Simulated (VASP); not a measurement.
Output of a VASP run:

### OSZICAR
```
       N       E                     dE             d eps       ncg     rms          rms(c)
DAV:   1     0.430784590798E+02    0.43078E+02   -0.59326E+03   448   0.116E+03
DAV:   2    -0.362006448491E+02   -0.79279E+02   -0.75588E+02   641   0.311E+02
DAV:   3    -0.420639276375E+02   -0.58633E+01   -0.56756E+01   714   0.655E+01
DAV:   4    -0.421808292227E+02   -0.11690E+00   -0.11673E+00   744   0.828E+00
DAV:   5    -0.421816838393E+02   -0.85462E-03   -0.85420E-03   665   0.739E-01    0.157E+01
DAV:   6    -0.405115712952E+02    0.16701E+01   -0.15854E+00   701   0.137E+01    0.986E+00
DAV:   7    -0.403297265501E+02    0.18184E+00   -0.33297E-01   619   0.582E+00    0.255E+00
DAV:   8    -0.406123455155E+02   -0.28262E+00   -0.41128E-01   684   0.774E+00    0.140E+00
DAV:   9    -0.403531418089E+02    0.25920E+00   -0.33284E-01   685   0.561E+00    0.134E+00
DAV:  10    -0.405105458334E+02   -0.15740E+00   -0.10516E-01   659   0.321E+00    0.248E-01
DAV:  11    -0.405118594065E+02   -0.13136E-02   -0.18568E-03   543   0.461E-01    0.187E-01
DAV:  12    -0.405111181701E+02    0.74124E-03   -0.15126E-03   699   0.456E-01    0.784E-02
DAV:  13    -0.405109811306E+02    0.13704E-03   -0.54226E-04   556   0.275E-01    0.360E-02
DAV:  14    -0.405110869250E+02   -0.10579E-03   -0.62936E-05   559   0.111E-01    0.224E-02
DAV:  15    -0.405110536135E+02    0.33312E-04   -0.10763E-05   736   0.374E-02    0.187E-02
DAV:  16    -0.405110551786E+02   -0.15650E-05   -0.61013E-06   702   0.274E-02    0.554E-03
DAV:  17    -0.405110534509E+02    0.17276E-05   -0.47880E-07   328   0.794E-03    0.321E-03
DAV:  18    -0.405110538108E+02   -0.35990E-06   -0.92607E-08   325   0.418E-03
   1 F= -.40511054E+02 E0= -.40511054E+02  d E =-.405111E+02
```

File OUTCAR:
```
------------------------ aborting loop because EDIFF is reached ----------------------------------------
  FORCE on cell =-STRESS in cart. coord.  units (eV):
  Direction    XX          YY          ZZ          XY          YZ          ZX
  --------------------------------------------------------------------------------------
  Total        0.0041759      0.0041759      0.0041759      0.0000000      0.0000000     -0.0000000
  in kB        0.1336215      0.1336215      0.1336215      0.0000000      0.0000000     -0.0000000
  external PRESSURE =       0.1336215 kB  Pullay stress =       0.0000000 kB
  volume of cell :       50.07
      direct lattice vectors                 reciprocal lattice vectors
     0.000000000  2.925393775  2.925393775    -0.170917161  0.170917161  0.170917161
     2.925393775  0.000000000  2.925393775     0.170917161 -0.170917161  0.170917161
     2.925393775  2.925393775  0.000000000     0.170917161  0.170917161 -0.170917161
 POSITION                                       TOTAL-FORCE (eV/Angst)
 -----------------------------------------------------------------------------------
      0.00000      0.00000      0.00000         0.000000      0.000000      0.000000
      2.92539      2.92539      2.92539         0.000000     -0.000000     -0.000000
 -----------------------------------------------------------------------------------
    total drift:                                0.000000     -0.000000     -0.000000
  FREE ENERGIE OF THE ION-ELECTRON SYSTEM (eV)
  ---------------------------------------------------
  free  energy   TOTEN  =       -40.5110538108 eV

  energy  without entropy=      -40.5110538108  energy(sigma->0) =      -40.51105381

 reached required accuracy - stopping structural energy minimisation
```
(Selected blocks of OUTCAR.)

POSCAR:
```
EuS
1
   -0.0000000000     2.9253937747     2.9253937747
    2.9253937747    -0.0000000000     2.9253937747
    2.9253937747     2.9253937747     0.0000000000
Eu S
1 1
Direct
  0.0000000000   0.0000000000   0.0000000000
  0.5000000000   0.5000000000   0.5000000000
```

### Question
Write an INCAR and KPOINTS that could have produced this output.

### Answer
Several could match; the one computed here: the input of the run itself, r2SCAN meta-GGA, plane waves, VASP's PBE PAW potentials (set 64).

File KPOINTS:
```
Automatic mesh
0
Gamma
7 7 7
0 0 0
```

**INCAR**
```
SYSTEM  =  EuS
PREC  =  Accurate; ENCUT  =  520; LREAL  =  .FALSE.
LASPH  =  .TRUE.
EDIFF  =  1E-6; NELM  =  100; ALGO  =  Normal
LMAXMIX  =  6; LMIXTAU  =  .TRUE.
ISMEAR  =  0; SIGMA  =  0.05
METAGGA  =  R2SCAN
IBRION  =  2; NSW  =  60; ISIF  =  3
EDIFFG  =  -0.01
LWAVE  =  .FALSE.; LCHARG  =  .FALSE.
```

POTCAR, in this order: Eu_2 S (PBE.64 set). Program: vasp_std.

The 4f electrons are frozen in the core of the lanthanide potential, so 4f levels, which can set the real gap, and their magnetism are missing.

The compound is EuS in the rock salt structure. It was relaxed first, which changed the volume by -6 %. The start is the result of an earlier pass.
